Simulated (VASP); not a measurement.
VASP runs on TiPt3 (space group Pm-3m) share one base input (PBE GGA, plane waves, VASP's PBE PAW potentials (set 64)) and change the settings named in each case.

### POSCAR
```
TiPt3
1
    4.0006660000     0.0000000000     0.0000000000
    0.0000000000     4.0006660000     0.0000000000
    0.0000000000     0.0000000000     4.0006660000
Ti Pt
1 3
Direct
  0.0000000000   0.0000000000   0.0000000000
  0.5000000000   0.5000000000   0.0000000000
  0.0000000000   0.5000000000   0.5000000000
  0.5000000000   0.0000000000   0.5000000000
```

### INCAR
```
ALGO = Normal
EDIFF = 1E-6
ENCUT = 300
GGA = PE
ISIF = 2
ISMEAR = 0
LASPH = .TRUE.
LCHARG = .FALSE.
LMAXMIX = 6
LREAL = .FALSE.
LWAVE = .FALSE.
NELM = 100
PREC = Accurate
SIGMA = 0.136
SYSTEM = TiPt3
```

**KPOINTS**
```
Automatic
0
Gamma
11 11 11
```

POTCAR, in this order: Ti_sv Pt (PBE.64 set). Program: vasp_std.

The input is changed, and against the base run the energy per atom (σ→0) is nearly the same; the pressure falls by 0.22 GPa. Which change was made?
(A) KPOINTS 4×4×4 Γ-centred mesh
(B) GGA_COMPAT = .FALSE., LNONCOLLINEAR = .TRUE., LSORBIT = .TRUE., MAGMOM = 0.0 0.0 0.0 0.0 0.0 0.0 0.0 0.0 0.0 0.0 0.0 0.0, program vasp_ncl
(C) GGA = PS

A, KPOINTS 4×4×4 Γ-centred mesh

At this cut-off the stress carries a Pulay error, which pulls relaxed volumes low.

The structure comes from a computed database's TiPt3 entry; how it stands against other phases isn't given here. The cell was not relaxed at this level, and it may have been scaled.
